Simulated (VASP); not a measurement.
These are PBEsol GGA, VASP's PBE PAW potentials (set 64) (plane waves; VASP) values and carry that method's errors.

VASP ran on this input.

### INCAR
```
LCHARG=F
NSW=40   ! most ionic steps
LMAXMIX=4
GGA=PS
EDIFFG=-0.02   ! ionic stop
EDIFF=1E-6
ENCUT=500   ! plane-wave cut-off (eV)
SYSTEM=TiS2
NELM=100   ! most electronic steps
PREC=Accurate
SIGMA=0.1
ISMEAR=1
LREAL=F
IBRION=2   ! conjugate gradients
LASPH=T
LWAVE=F
ALGO=Normal   ! blocked Davidson
ISIF=3   ! ions, shape and volume
```

File POSCAR:
```
TiS2
1
    1.6723090610    -2.8965246113    -0.0000000000
    1.6723090610     2.8965246113     0.0000000000
    0.0000000000     0.0000000000     5.6073149266
Ti S
1 2
Direct
  0.0000000000   0.0000000000   0.0000000000
  0.3333330000   0.6666670000   0.2550310691
  0.6666670000   0.3333330000   0.7449689309
```

### KPOINTS
```
Automatic mesh
0
Gamma
11 11 6
0 0 0
```

POTCAR, in this order: Ti_sv S (PBE.64 set). Program: vasp_std.

What VASP printed:

File OSZICAR:
```
       N       E                     dE             d eps       ncg     rms          rms(c)
DAV:   1     0.204151502516E+03    0.20415E+03   -0.11664E+04  2688   0.148E+03
DAV:   2    -0.278695081806E+01   -0.20694E+03   -0.20517E+03  2904   0.384E+02
DAV:   3    -0.240461921554E+02   -0.21259E+02   -0.20690E+02  4264   0.108E+02
DAV:   4    -0.246256312115E+02   -0.57944E+00   -0.57913E+00  3376   0.189E+01
DAV:   5    -0.246485521527E+02   -0.22921E-01   -0.22920E-01  4344   0.326E+00    0.155E+01
DAV:   6    -0.221790935308E+02    0.24695E+01   -0.38607E+01  3552   0.523E+01    0.108E+01
DAV:   7    -0.213982098182E+02    0.78088E+00   -0.19083E+01  3808   0.318E+01    0.574E+00
DAV:   8    -0.211905430328E+02    0.20767E+00   -0.35129E+00  3384   0.153E+01    0.260E+00
DAV:   9    -0.211380013648E+02    0.52542E-01   -0.41469E-01  3480   0.536E+00    0.621E-01
DAV:  10    -0.211380885603E+02   -0.87196E-04   -0.22411E-02  3320   0.135E+00    0.323E-01
DAV:  11    -0.211396490327E+02   -0.15605E-02   -0.17897E-02  4008   0.976E-01    0.320E-01
DAV:  12    -0.211380786719E+02    0.15704E-02   -0.83144E-03  3896   0.657E-01    0.684E-02
DAV:  13    -0.211380876908E+02   -0.90189E-05   -0.13942E-04  3064   0.993E-02    0.308E-02
DAV:  14    -0.211380751957E+02    0.12495E-04   -0.68664E-05  4304   0.560E-02    0.855E-03
DAV:  15    -0.211380750316E+02    0.16415E-06   -0.12410E-06  1920   0.109E-02
   1 F= -.21138075E+02 E0= -.21138141E+02  d E =-.211381E+02
       N       E                     dE             d eps       ncg     rms          rms(c)
DAV:   1    -0.211382431005E+02   -0.16790E-03   -0.57270E-03  3592   0.764E-01    0.982E-02
DAV:   2    -0.211381955670E+02    0.47534E-04   -0.15932E-03  3216   0.380E-01    0.597E-02
DAV:   3    -0.211381360584E+02    0.59509E-04   -0.64233E-04  3688   0.181E-01    0.239E-02
DAV:   4    -0.211381270370E+02    0.90214E-05   -0.76571E-05  3096   0.798E-02    0.109E-02
DAV:   5    -0.211381278334E+02   -0.79635E-06   -0.71031E-06  3432   0.194E-02
   2 F= -.21138128E+02 E0= -.21138187E+02  d E =-.528018E-04
```

### OUTCAR
```
------------------------ aborting loop because EDIFF is reached ----------------------------------------
  FORCE on cell =-STRESS in cart. coord.  units (eV):
  Direction    XX          YY          ZZ          XY          YZ          ZX
  --------------------------------------------------------------------------------------
  Total        0.0193111      0.0193111      0.0158668      0.0000000      0.0000000     -0.0000000
  in kB        0.5691300      0.5691301      0.4676223      0.0000000      0.0000000     -0.0000000
  external PRESSURE =       0.5352941 kB  Pullay stress =       0.0000000 kB
  volume of cell :       54.36
      direct lattice vectors                 reciprocal lattice vectors
     1.672854087 -2.897468624 -0.000000000     0.298890384 -0.172564423 -0.000000000
     1.672854087  2.897468624  0.000000000     0.298890384  0.172564423  0.000000000
    -0.000000000 -0.000000000  5.607880842     0.000000000 -0.000000000  0.178320479
  FREE ENERGIE OF THE ION-ELECTRON SYSTEM (eV)
  ---------------------------------------------------
  free  energy   TOTEN  =       -21.1381278334 eV

  energy  without entropy=      -21.1383043334  energy(sigma->0) =      -21.13818667

 reached required accuracy - stopping structural energy minimisation
```
(Selected blocks of OUTCAR.)

**CONTCAR**
```
TiS2
   1.00000000000000
     1.6728540865481645   -2.8974686235847043   -0.0000000000000000
     1.6728540865481645    2.8974686235847043    0.0000000000000000
    -0.0000000000000000   -0.0000000000000000    5.6078808422198776
  Ti              S
     1     2
Direct
     1.0000000000000000    1.0000000000000000    0.0000000000000000
     0.3333330000000032    0.6666669999999968    0.2548229552537324
     0.6666669999999968    0.3333330000000032    0.7451770447462676
```

Without a dispersion term in the relaxation, distances and binding between the weakly bound layers, chains or molecules are unreliable, and so is what depends on them.

The compound is TiS2 in the 1T layered structure. This run relaxes it. Symmetry was kept, so distortions that lower it aren't found.
